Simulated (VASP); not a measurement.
A hypothetical cell of As, nearly free of stress. It has the buckled layers of grey arsenic (A7), but they lie much further apart than in the real crystal, which is a semimetal:

```
As
1.0
    5.16241    -1.79406     0.50936
    5.16241     1.79406     0.50936
    4.24597     0.00000     3.47855
As
2
Cartesian
  3.08284   0.00000   0.95152
 11.48795   0.00000   3.54575
```

These are r2SCAN meta-GGA, VASP's PBE PAW potentials (set 64) (plane waves; VASP 6.6.1) values and carry that method's errors.

| run | ΔE (meV/atom) | σxx | σyy | σzz | largest shear component, with its sign (GPa) | largest force (eV/Å) | gap (eV) |
|---|---|---|---|---|---|---|---|
| as it is | 0.0 | 0.00 | 0.07 | 0.06 | -0.02 | 0.004 | 0.60 |
| after one change | 0.6 | 0.51 | 0.81 | 0.39 | -0.04 | 0.116 | 0.55 |
Stress is in GPa, positive when the cell is compressed; gaps are those on the k-mesh, and 0.00 means metallic.

Problem. Which change was made?
(A) atom 1 (As) moved by 0.050 Å along x
(B) biaxial strain of -0.5 % in the xy plane
(C) isotropic strain of +3.0 %
(D) atom 1 (As) moved by -0.150 Å along z

Solution. B, biaxial strain of -0.5 % in the xy plane

The cell is a stack of widely separated arsenic layers with A7 symmetry, so its gap and stiffness aren't those of grey arsenic.
